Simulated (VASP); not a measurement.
Input:

```yaml
crystal:
  lattice:
    - [1.88709, 1.08951, 8.70470]
    - [-1.88709, 1.08951, 8.70470]
    - [0.00000, -2.17902, 8.70470]
  atoms:
    - { symbol: Ga, position: [0.95319, 0.95319, 0.95319] }
    - { symbol: Ga, position: [0.04646, 0.04646, 0.04646] }
    - { symbol: Se, position: [0.24233, 0.24233, 0.24233] }
    - { symbol: Se, position: [0.42403, 0.42403, 0.42403] }
```

These are PBE GGA, VASP's PBE PAW potentials (set 64) (plane waves; VASP 6.6.1) values and carry that method's errors. Numerical set-up: 400 eV cut-off, 5×5×5 Γ-centred mesh, Gaussian smearing of 0.050 eV, potentials Ga_d Se.

Question: Estimate the energy per atom (σ→0), pressure.

Answer: 
```json
{
 "energy per atom (σ→0)": "-3.780 eV/atom",
 "pressure": "1.96 GPa"
}
```

Total energies compare only between runs with the same potentials, cut-off and functional.

The structure comes from a computed database's GaSe entry (R3m); how it stands against other phases isn't given here. The cell was not relaxed at this level.
